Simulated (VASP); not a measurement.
```
CELL_PARAMETERS angstrom
      3.38556     0.00000     0.00000
      0.00000     3.38556     0.00000
      0.00000     0.00000     3.38556
ATOMIC_POSITIONS crystal
  Si 0.00000 0.00000 0.00000
  Ni 0.00000 0.50000 0.50000
  Ni 0.50000 0.00000 0.50000
  Ni 0.50000 0.50000 0.00000
```

The numbers are results of AM05 GGA, VASP's PBE PAW potentials (set 64) (plane waves; VASP), not measurements. Settings: 520 eV cut-off, 9×9×9 Γ-centred mesh, first-order Methfessel-Paxton smearing of 0.10 eV, potentials Si Ni.

Q: The job: Ni3Si (L1_2), 4 atoms, AM05, static run, 520 eV, 9×9×9 Γ-centred mesh. Roughly how much core time does it take on a busy server core?

A: About 20 core-seconds (one run on a shared machine, a rough figure). It had 35 irreducible k-points, 21 bands, up to 1058 plane waves and 15 electronic steps.

The compound is Ni3Si in the L1_2 structure. This cell is one point of a volume scan, at 0.94 of the reference volume.
